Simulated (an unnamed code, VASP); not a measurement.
## Cross-check of NiSbTe2As (1T-NiTe2 under honeycomb AsSb, AC) between VASP and the unnamed code

Aim: how closely do two programs agree when they are given the same cell, functional and k mesh? The cell is taken from a series of runs on this material, whose earlier steps may have relaxed, scaled, displaced or heated it; both programs get it as it stands.

Program: the unnamed code. Level of theory: plane waves, with VASP 6.6.1 beside it; PBE. Results are calculated unless marked as measured.

## (1) The starting structure

The cell holds 5 atoms: 2 Te, 1 Ni, 1 Sb and 1 As. Cell: a = 3.759 Å, b = 3.759 Å, c = 38.148 Å, α = 90.0°, β = 90.0°, γ = 120.0°. Vacuum lies along c.

## (2) the unnamed code: single point, PBE

The unnamed code runs on its default PAW (the set named soft_2) files.

With cell and atoms fixed, the geometry can't cause a difference; cores, projectors, grids and the points listed under the comparison can.

The input, input.yaml:

```yaml
crystal:
  lattice:
    - [3.7588620143, 0.0, 0.0]
    - [-1.8794310071, 3.2552699937, 0.0]
    - [0.0, 0.0, 38.1479233241]
  atoms:
    - { symbol: Te, position: [0.6666666667, 0.3333333333, 0.2236893919] }
    - { symbol: Ni, position: [0.0, 0.0, 0.2598006177] }
    - { symbol: Te, position: [0.3333333333, 0.6666666667, 0.295707996] }
    - { symbol: Sb, position: [0.3333333333, 0.6666666667, 0.3973510401] }
    - { symbol: As, position: [0.0, 0.0, 0.437794815] }
kpoints:
  mp_grid: { grid: [9, 9, 1] }
hamiltonian:
  xc: pbe
scf:
  occupations: { method: fermi_dirac, width: 0.05 }
efield:
  axis: 3
  dipole_correction: true
  ramp_width: 0.05
output:
  forces: true
  band_densities: [{ e_range: [-0.5, 0] }, { e_range: [0, 0.5] }]
  write_potential: true
  write_density: true
  volumetric_format: npy
```

Run with:

```sh
> dft run input.yaml --threads 4 --pin off --max-ram 8192MiB --backend cpu --events-out ev --progress --plain --runs-dir out
```

Numbers of over 12 decimals in the logs are rounded to 6 here.

The log of the run:

```text
Engine: dft, x86_64-unknown-linux-gnu
Pseudopotentials: kind: paw
Pseudopotential: Te, paw, valence charge 16, recommended cutoff 420 eV (normal), Te.paw
Pseudopotential: Ni, paw, valence charge 18, recommended cutoff 420 eV (normal), Ni.paw
Pseudopotential: Sb, paw, valence charge 15, recommended cutoff 420 eV (normal), Sb.paw
Pseudopotential: As, paw, valence charge 15, recommended cutoff 420 eV (normal), As.paw
Functional definition: PBE
  parameter kappa = 0.804
  parameter beta = 0.066725
  exchange = pbe_x(kappa = kappa, mu = beta*pi^2/3)
  correlation = pbe_c(beta = beta)
Crystal: 5 atoms, lattice volume = 466.782 Å³
Basis set: ecut = 420 eV, 9175 PW (Γ), exchange–correlation on 54×54×512 points (8 copies of the dense FFT grid, shifted against one another)
Bands: 48, of which v1, the nominal top of the filled ones, is band 40 counted from 1 (39 counted from 0)
Symmetry: 6 space group operations
Space group: P3m1 (ITA 156), of the structure as read, at distance tolerance 7.8e-5 Å
k-points: 12 of 81 (time reversal used)
Non-local potential: Te, projectors of the file, l = 0: 2, l = 1: 2, l = 2: 2, l = 3: 2
Non-local potential: Ni, projectors of the file, l = 0: 3, l = 1: 2, l = 2: 3, l = 3: 1
Non-local potential: Sb, projectors of the file, l = 0: 2, l = 1: 2, l = 2: 2, l = 3: 2
Non-local potential: As, projectors of the file, l = 0: 2, l = 1: 2, l = 2: 3, l = 3: 1
PAW form: soft (Blöchl's): semilocal exchange-correlation on the pseudo side does not see the compensation charge
PAW one-centre angular grid: Te, 590 points (default); XC on 64 Gauss nodes
PAW one-centre angular grid: Ni, 590 points (default); XC on 64 Gauss nodes
PAW one-centre angular grid: Sb, 590 points (default); XC on 64 Gauss nodes
PAW one-centre angular grid: As, 590 points (default); XC on 64 Gauss nodes
Initial density: superposition of atomic densities (neutral atoms: chi_scale 0, normalization atom), corrected by the library's trained network
Initial wavefunctions: pseudopotential atomic-orbital guess
Functional: x = pbe(κ = 0.804, μ = 0.219515), c = pbe(β = 0.066725)
SCF iter   1: F=—  HF=-31140.570882 eV  |F-HF|=—  |Δ(HF+E_count)|=         —  Δρ=2.19e-3  dr2=6.78e-2  ethr=1.77e-3  p=-0.027 e·Å  D=-1.06e-2 V/Å  ΔV_dip=0.41 eV  dr2_dipole=1.32e-2  V_vac-E_F(+/−)=4.85/4.44 eV  ⟨swp⟩=11.3  Hψ=2738  notcnv=0  defer=2
efield: sawtooth ramp at fractional position 0.8057 (placed from the atoms, in the widest stretch of the axis that holds none; the zero of the levels goes with the place), width 0.0500; the density the first Hamiltonian is built on has a dipole p = -0.027 e·Å; the dipole correction subtracts the counter field D = -1.06e-2 V/Å, which shifts the + side's vacuum level by +0.41 eV against the − side's; the planar-averaged density in the ramp window peaks in size at 5.4e-7 e/Å³
preconditioner: auto → LDOS  [metal: Δε(μ)=0.109 eV  Ē_g=7.757 eV  σ=0.050 eV  W_gap=0.50  n_scr=66 (ndim 8)  ℏωp=9.7 eV  f_vac=0.689  D(μ)=2.17/eV (n_scr^D=10)  β→1.0]
SCF iter   2: F=—  HF=-31140.619389 eV  |F-HF|=—  |Δ(HF+E_count)|=   4.85e-2  Δρ=3.27e-3  dr2=4.61e-1  ethr=8.48e-5  p=0.031 e·Å  D=1.20e-2 V/Å  ΔV_dip=-0.46 eV  dr2_dipole=4.11e-2  V_vac-E_F(+/−)=4.02/4.48 eV  ⟨swp⟩=4.1  Hψ=1199  notcnv=0  defer=20
SCF iter   3: F=—  HF=-31140.566729 eV  |F-HF|=—  |Δ(HF+E_count)|=   5.27e-2  Δρ=7.91e-4  dr2=2.10e-2  ethr=8.48e-5  p=-0.009 e·Å  D=-3.48e-3 V/Å  ΔV_dip=0.13 eV  dr2_dipole=1.73e-3  V_vac-E_F(+/−)=4.62/4.49 eV  ⟨swp⟩=4.2  Hψ=1121  notcnv=0  defer=21
SCF iter   4: F=—  HF=-31140.565144 eV  |F-HF|=—  |Δ(HF+E_count)|=   1.59e-3  Δρ=2.61e-4  dr2=7.02e-4  ethr=2.63e-5  p=-0.003 e·Å  D=-1.02e-3 V/Å  ΔV_dip=0.04 eV  dr2_dipole=1.72e-5  V_vac-E_F(+/−)=4.52/4.48 eV  ⟨swp⟩=2.0  Hψ=703  notcnv=0  defer=21
SCF iter   5: F=—  HF=-31140.565119 eV  |F-HF|=—  |Δ(HF+E_count)|=   2.47e-5  Δρ=1.97e-4  dr2=1.82e-4  ethr=8.78e-7  p=-0.001 e·Å  D=-5.74e-4 V/Å  ΔV_dip=0.02 eV  dr2_dipole=1.47e-7  V_vac-E_F(+/−)=4.51/4.48 eV  ⟨swp⟩=2.0  Hψ=985  notcnv=0  defer=21
SCF iter   6: F=—  HF=-31140.565206 eV  |F-HF|=—  |Δ(HF+E_count)|=   8.66e-5  Δρ=7.73e-5  dr2=2.06e-5  ethr=2.28e-7  p=-0.001 e·Å  D=-3.86e-4 V/Å  ΔV_dip=0.01 eV  dr2_dipole=1.34e-6  V_vac-E_F(+/−)=4.50/4.49 eV  ⟨swp⟩=2.0  Hψ=666  notcnv=0  defer=21
SCF iter   7: F=—  HF=-31140.565322 eV  |F-HF|=—  |Δ(HF+E_count)|=   1.16e-4  Δρ=1.21e-5  dr2=7.90e-7  ethr=2.58e-8  p=-0.001 e·Å  D=-4.67e-4 V/Å  ΔV_dip=0.02 eV  dr2_dipole=6.56e-8  V_vac-E_F(+/−)=4.51/4.49 eV  ⟨swp⟩=2.0  Hψ=712  notcnv=0  defer=21
SCF iter   8: F=—  HF=-31140.565329 eV  |F-HF|=—  |Δ(HF+E_count)|=   6.59e-6  Δρ=1.03e-5  dr2=3.76e-7  ethr=9.88e-10  p=-0.001 e·Å  D=-4.79e-4 V/Å  ΔV_dip=0.02 eV  dr2_dipole=3.05e-10  V_vac-E_F(+/−)=4.51/4.49 eV  ⟨swp⟩=2.5  Hψ=864  notcnv=0  defer=21
SCF iter   9: F=-31140.565329 eV  HF=-31140.565329 eV  |F-HF|=2.32e-8  |Δ(HF+E_count)|=   5.66e-7  Δρ=1.88e-6  dr2=1.68e-8  ethr=1.25e-10  p=-0.001 e·Å  D=-4.85e-4 V/Å  ΔV_dip=0.02 eV  dr2_dipole=6.20e-12  V_vac-E_F(+/−)=4.51/4.49 eV  ⟨swp⟩=18.2  Hψ=4430  notcnv=0
SCF 1 converged in 9 iterations: F = -31140.565329 eV  dr2 = 1.68e-8
  greatest PAW one-centre occupation: 1.001 electrons in one spin orbital (limit 2), on the Ni atom at site 1 (counted from 0), in its partial waves of l = 1
WARN: The output density's exchange-correlation potential varies sharply where the density is thin. Do not read a vacuum level from v_tot or v_xc, or from such a field of the output density. On a cell that repeats whose density bears no net charge and no dipole along the vacuum's axis use v_es (v_loc + v_h of the components); under efield.dipole_correction with no amplitude use v_es + v_field, which holds any externa [...]
SCF converged after 9 iterations
Free energy (F): -31140.565329 eV
Harris-Foulkes:  -31140.565329 eV  (|F-HF|=2.32e-8)
Internal energy: -31140.548509 eV  (E = F + TS)
E sigma→0 (E₀):  -31140.556919 eV
Entropy (-TS):   -0.016820 eV (-3.364 meV/atom)
Fermi energy:    -0.392171 eV
Dipole field:    D = -0.000487 V/Å  (p = -0.001256 e·Å, saw-weighted, corrected)
Work function:   Φ+ = 4.5081 eV   Φ− = 4.4895 eV
Levels:          The Fermi level and band energies are counted from a zero that moves with the ramp; work functions are not
--- Per-component energies (eV) ---
  E_band       = -2170.184441
  E_kinetic    = 954.657059
  E_local      = -168731.366972  (includes V_loc(G=0)·N_el)
  E_nonlocal   = -292.195217
  E_hartree    = 83970.583843
  E_xc         = -550.688766
  E_vxc        = -492.476668  (∫ρ·V_xc dr)
  E_paw        = -17366.206591  (= ΣΔE_a)
  E_vpaw       = -1549.947216  (= ΣTr[D̂ρ^β])
  E_aug_tail   = 0.000114  (compensation charges beyond the density's cutoff)
  E_efield     = 0.000000  (sawtooth field / dipole correction)
  E_vefield    = -0.017557  (∫n·V_field dr)
  E_ewald      = 70874.668021
  E_smearing   = -0.016820  (= −TS)
  E_closure    = 0.000000  (closes the sum)
  Σ components = -31140.565329   (vs F -31140.565329, Δ=0.00e0)
--- Forces (eV/Å), atoms counted from 1 ---
  atom   1  Te     0.00000000     0.00000000    -0.09323572
  atom   2  Ni     0.00000000     0.00000000    -0.03207494
  atom   3  Te     0.00000000    -0.00000000    -0.02375562
  atom   4  Sb     0.00000000    -0.00000000     0.08674017
  atom   5  As    -0.00000000     0.00000000     0.06232441
  max |Σ_I F_I| component: 1.69e-6 eV/Å
--- Band table (eV; the first three rows and the last of 12) ---
  k-point 0: bands = [... 36 lower, -0.9065, -0.8775, 0.0704, 0.0704, 1.1842, 1.2488, 1.2488, 2.4189, ... 4 higher]
  k-point 1: bands = [... 36 lower, -1.2317, -0.8382, -0.6300, -0.2623, 0.5288, 1.2146, 1.6002, 2.4787, ... 4 higher]
  k-point 2: bands = [... 36 lower, -1.8523, -1.6328, -0.9599, -0.8339, -0.1609, 0.7366, 1.1035, 3.0464, ... 4 higher]
  k-point 11: bands = [... 36 lower, -2.8070, -2.6162, -2.0817, -2.0348, -0.2049, -0.1090, 0.4376, 2.3743, ... 4 higher]
--- Band densities, each state counted as filled ---
  window                                       electrons  max residual (eV)  cut levels
  e_range: [-0.5, 0]                            0.765432             2.8e-9           0
  e_range: [0, 0.5]                             1.481481             3.2e-5           0
```

It took 16 s on 4 threads of Intel Xeon Platinum 8488C (Sapphire Rapids), shared host; peak memory 1 GiB.

## (3) VASP: single point, PBE

The same cell, functional, mesh and smearing now go to VASP, with its own data sets.

Lines of VASP's logs that name or quote its potential files are left out.

The input, INCAR:

```
SYSTEM = NiSbTe2As
PREC = Accurate
ENCUT = 520
EDIFF = 1E-06
NELM = 120
ISMEAR = -1
SIGMA = 0.05
LREAL = .FALSE.
ALGO = Normal
GGA = PE
NBANDS = 22
LASPH = .TRUE.
LORBIT = 11
LWAVE = .FALSE.
LCHARG = .FALSE.
ISIF = 2
LDIPOL = .TRUE.
IDIPOL = 3
DIPOL = 0.5 0.5 0.322
LVHAR = .TRUE.
GGA_COMPAT = .FALSE.
NELMDL = -8
KPAR = 2
```

The input, POSCAR:

```
NiSbTe2As
1.0
    3.7588620143      0.0000000000      0.0000000000
   -1.8794310071      3.2552699937      0.0000000000
    0.0000000000      0.0000000000     38.1479233241
Te Ni Sb As
2 1 1 1
Direct
    0.6666666667      0.3333333333      0.2236893919
    0.3333333333      0.6666666667      0.2957079960
    0.0000000000      0.0000000000      0.2598006177
    0.3333333333      0.6666666667      0.3973510401
    0.0000000000      0.0000000000      0.4377948150
```

The input, KPOINTS:

```
Automatic mesh
0
Gamma
9 9 1
0 0 0
```

PAW data sets: Te, Ni, Sb and As (PBE family, release 64).

Run with:

```sh
> mpirun -np 2 vasp_std
```

The log of the run:

```text
[banner, memory and clock lines left out]
running    2 mpi-ranks, on    1 nodes
 distrk:  each k-point on    1 cores,    2 groups
 distr:  one band on    1 cores,    1 groups

 POSCAR found type information on POSCAR TeNiSbAs
 POSCAR found :  4 types and       5 ions
 LDA part: xc-table for (Slater+PW92), standard interpolation
 POSCAR, INCAR and KPOINTS ok, starting setup
 FFT: planning ... GRIDC
 FFT: planning ... GRID_SOFT
 FFT: planning ... GRID
 WAVECAR not read
 entering main loop
       N       E                     dE             d eps       ncg     rms          rms(c)
DAV:   1     0.209796070205E+03    0.20980E+03   -0.99432E+03   528   0.104E+03
DAV:   2     0.190812348740E+01   -0.20789E+03   -0.19871E+03   754   0.214E+02
DAV:   3    -0.212270001468E+02   -0.23135E+02   -0.22731E+02   670   0.786E+01
DAV:   4    -0.221940619729E+02   -0.96706E+00   -0.95864E+00   734   0.177E+01
DAV:   5    -0.222154382657E+02   -0.21376E-01   -0.21353E-01   746   0.279E+00
DAV:   6    -0.222161375258E+02   -0.69926E-03   -0.69921E-03   722   0.454E-01
DAV:   7    -0.222161634074E+02   -0.25882E-04   -0.25881E-04   764   0.872E-02
DAV:   8    -0.222161647830E+02   -0.13756E-05   -0.13754E-05   676   0.189E-02    0.148E+01
DAV:   9    -0.277938434175E+02   -0.55777E+01   -0.33613E+01   600   0.123E+02    0.258E+01
DAV:  10    -0.219084103702E+02    0.58854E+01   -0.10032E+01   656   0.588E+01    0.102E+01
DAV:  11    -0.214309030731E+02    0.47751E+00   -0.85499E+00   726   0.576E+01    0.896E+00
DAV:  12    -0.208916689576E+02    0.53923E+00   -0.18653E+00   712   0.189E+01    0.267E+00
DAV:  13    -0.208884326139E+02    0.32363E-02   -0.33456E-01   798   0.798E+00    0.227E+00
DAV:  14    -0.208769875952E+02    0.11445E-01   -0.39154E-02   600   0.183E+00    0.155E+00
[...]
DAV:  25    -0.208718901673E+02   -0.36889E-04   -0.24461E-06   426   0.692E-03    0.119E-02
DAV:  26    -0.208718959588E+02   -0.57914E-05   -0.48793E-07   434   0.600E-03    0.699E-03
DAV:  27    -0.208719178365E+02   -0.21878E-04   -0.15199E-06   412   0.102E-02    0.590E-03
DAV:  28    -0.208719230426E+02   -0.52061E-05   -0.56315E-07   438   0.379E-03    0.505E-03
DAV:  29    -0.208719244057E+02   -0.13632E-05   -0.77425E-08   360   0.232E-03    0.304E-03
DAV:  30    -0.208719270190E+02   -0.26133E-05   -0.11938E-07   372   0.449E-03    0.115E-03
DAV:  31    -0.208719284107E+02   -0.13917E-05   -0.58190E-08   366   0.128E-03    0.118E-03
DAV:  32    -0.208719288686E+02   -0.45786E-06   -0.12253E-08   360   0.959E-04
   1 F= -.20871929E+02 E0= -.20863470E+02  d E =-.169170E-01
```

From OUTCAR (step 3):

```text
ion  position               nearest neighbor table
   1  0.667  0.333  0.224-   3 2.57   3 2.57   3 2.57   2 3.50   2 3.50   2 3.50
   2  0.333  0.667  0.296-   3 2.57   3 2.57   3 2.57   1 3.50   1 3.50   1 3.50
   3  0.000  0.000  0.260-   2 2.57   2 2.57   2 2.57   1 2.57   1 2.57   1 2.57
   4  0.333  0.667  0.397-   5 2.66   5 2.66   5 2.66
   5  0.000  0.000  0.438-   4 2.66   4 2.66   4 2.66

  LATTYP: Found a hexagonal cell.
 ALAT       =     3.7588620143
 C/A-ratio  =    10.1487958800

 Subroutine GETGRP returns: Found  6 space group operations
 (whereof  6 operations were pure point group operations)

The static configuration has the point symmetry C_3v.

 Found     12 irreducible k-points:

   k-points           NKPTS =     12   k-points in BZ     NKDIM =     12   number of bands    NBANDS=     22

   dimension x,y,z NGX =    28 NGY =   28 NGZ =  288
   dimension x,y,z NGXF=    56 NGYF=   56 NGZF=  576

   ENCUT  =  520.0 eV  38.22 Ry    6.18 a.u.   6.99  6.99 70.93*2*pi/ulx,y,z

   NELECT =      32.0000    total number of electrons

 k-points in reciprocal lattice and weights: Automatic mesh
   0.00000000  0.00000000  0.00000000       0.012
   0.11111111 -0.00000000  0.00000000       0.074
   0.22222222  0.00000000  0.00000000       0.074
   0.33333333  0.00000000  0.00000000       0.074
   0.44444444  0.00000000  0.00000000       0.074
   0.11111111  0.11111111  0.00000000       0.074
   0.22222222  0.11111111  0.00000000       0.148
   0.33333333  0.11111111  0.00000000       0.148
   0.44444444  0.11111111  0.00000000       0.074
   0.22222222  0.22222222  0.00000000       0.074
   0.33333333  0.22222222  0.00000000       0.148
   0.33333333  0.33333333  0.00000000       0.025

 dipolmoment           0.000000      0.000000     -0.000071 electrons x Angstroem

 average (electrostatic) potential at core
       1 -96.2959       2 -96.3288       3 -93.3616       4 -94.4836       5 -56.3228

 E-fermi :  -1.4321

 k-point     1 :       0.0000    0.0000    0.0000
  band No.  band energies     occupation
    ...
     10      -3.4531      2.00000
     11      -3.0133      2.00000
     12      -1.9807      1.99997
     13      -1.9807      1.99997
     14      -1.9120      1.99986
     15      -0.9495      0.00013
     16      -0.9495      0.00013
     17       0.0922      0.00000
     18       0.2078      0.00000
     19       0.2078      0.00000
    ...

 k-point     2 :       0.1111   -0.0000    0.0000
  band No.  band energies     occupation
    ...
     11      -3.2279      2.00000
     12      -2.9903      2.00000
     13      -2.3067      2.00000
     14      -1.8689      1.99968
     15      -1.6597      1.97914
     16      -1.2866      0.10335
     17      -0.5099      0.00000
     18       0.1772      0.00000
     19       0.5274      0.00000
     20       1.4080      0.00000
    ...

 k-point     3 :       0.2222    0.0000    0.0000
  band No.  band energies     occupation
    ...
     12      -3.0050      2.00000
     13      -2.9286      2.00000
     14      -2.6716      2.00000
     15      -1.9890      1.99997
     16      -1.8607      1.99962
     17      -1.2062      0.02157
     18      -0.3296      0.00000
     19       0.0679      0.00000
     20       1.9934      0.00000
     21       2.0164      0.00000
    ...

  Total        1.6981666      1.6981666      1.0724078      0.0000000      0.0000000      0.0000000
  in kB        5.8287654      5.8287654      3.6809188      0.0000000      0.0000000      0.0000000
  external PRESSURE =       5.1128166 kB  Pullay stress =       0.0000000 kB

  energy-cutoff  :      520.00
  volume of cell :      466.78
      direct lattice vectors                 reciprocal lattice vectors
     3.758862014  0.000000000  0.000000000     0.266037965  0.153597091  0.000000000
    -1.879431007  3.255269994  0.000000000     0.000000000  0.307194181  0.000000000
     0.000000000  0.000000000 38.147923324     0.000000000  0.000000000  0.026213747

 POSITION                                       TOTAL-FORCE (eV/Angst)
 -----------------------------------------------------------------------------------
      1.87943      1.08509      8.53329        -0.000000     -0.000000     -0.091064
     -0.00000      2.17018     11.28065        -0.000000      0.000000     -0.022065
      0.00000      0.00000      9.91085        -0.000000     -0.000000     -0.030762
     -0.00000      2.17018     15.15812         0.000000     -0.000000     -0.004214
      0.00000      0.00000     16.70096         0.000000      0.000000      0.148106
 -----------------------------------------------------------------------------------
    total drift:                                0.000000     -0.000000     -0.000823

  FREE ENERGIE OF THE ION-ELECTRON SYSTEM (eV)
  ---------------------------------------------------
  free  energy   TOTEN  =       -20.8719288686 eV

  energy  without entropy=      -20.8550118262  energy(sigma->0) =      -20.86347035

 vacuum level on the upper side and lower side of the slab         3.068         3.070

 total charge
# of ion       s       p       d       tot
------------------------------------------
    1        1.395   1.889   0.050   3.334
    2        1.398   1.891   0.052   3.340
    3        0.447   0.526   8.374   9.347
    4        1.211   1.163   0.040   2.415
    5        1.295   1.398   0.033   2.727
--------------------------------------------------
tot          5.747   6.866   8.549  21.162

[... 3 further parts left out ...]
```

## (4) Differences

Known differences besides the potentials themselves: the data sets hold 80 valence electrons in the unnamed code (on its default PAW (the set named soft_2) files) and 32 in VASP; the cutoff is 420 eV in the unnamed code and 520 eV in VASP. Total energies have different zeros and are not compared.

Both answers:

| quantity | unnamed code | VASP | difference |
| --- | --- | --- | --- |
| work function, lower of the two faces (eV) | 4.49 | 4.50 | -0.01 |
| work function, higher of the two faces (eV) | 4.51 | 4.50 | +0.01 |

Forces (eV/Å; atoms numbered as in POSCAR):

| atom | unnamed code x, y, z | VASP x, y, z |
| --- | --- | --- |
| Te1 | 0.000, 0.000, -0.093 | 0.000, 0.000, -0.091 |
| Te2 | 0.000, 0.000, -0.024 | 0.000, 0.000, -0.022 |
| Ni3 | 0.000, 0.000, -0.032 | 0.000, 0.000, -0.031 |
| Sb4 | 0.000, 0.000, 0.087 | 0.000, 0.000, -0.004 |
| As5 | 0.000, 0.000, 0.062 | 0.000, 0.000, 0.148 |

The forces differ by 32 meV/Å r.m.s., which is 70.3 % of the r.m.s. force of 0.046 eV/Å (both taken over all components). Where the cell holds vacuum, a pressure given here is an average over it and none of the material.

## (5) What the set-up changes

Further runs change the set-up of one program: the unnamed code's method, potentials or start, or VASP's data sets, cutoff or form of LDA. The table gives the unnamed code less VASP for each quantity, since a change that brings one quantity closer may part another.

| run | r.m.s. force difference (meV/Å) | work function, lower of the two faces (eV) | work function, higher of the two faces (eV) |
| --- | --- | --- | --- |
| as above | 32 | -0.011 | 0.0060 |
| VASP with the data sets Te_sv_GW, Ni, Sb and As_d | 21 | -0.0071 | 0.0095 |

## (6) Results

```
r.m.s. force difference (single point, PBE) : 32 meV/Å
```

In words: The r.m.s. force difference is 32 meV/Å (single point, PBE), beyond the 12 meV/Å picked in this series as the mark of a large difference. The data sets hold unlike numbers of valence electrons (80 in the unnamed code and 32 in VASP), so part of the differences may come from the potentials. Single point, PBE, VASP with the data sets Te_sv_GW, Ni, Sb and As_d: r.m.s. force difference goes from 32 to 21 meV/Å; the difference in work function, lower of the two faces goes from -0.011 to -0.0071 eV; the difference in work function, higher of the two faces goes from 0.0060 to 0.0095 eV. Such differences can come from data sets, numerical settings and the points named under the comparisons, not from the functional's error against experiment.

[Lines on the potential files, build, host, timing and source positions are cut from VASP's logs without a mark.]

[Logs are printed without paths, hosts, clocks, repeated set-up lines and the standing remarks that a program may print on its own settings, such as how far it seeks lower states.]

[Hosts, paths, dates, database ids (printed as entryN), source tags and the programs' standing remarks are cut or masked in the printed files.]

[VASP runs that did not converge can be left out without a line of their own.]
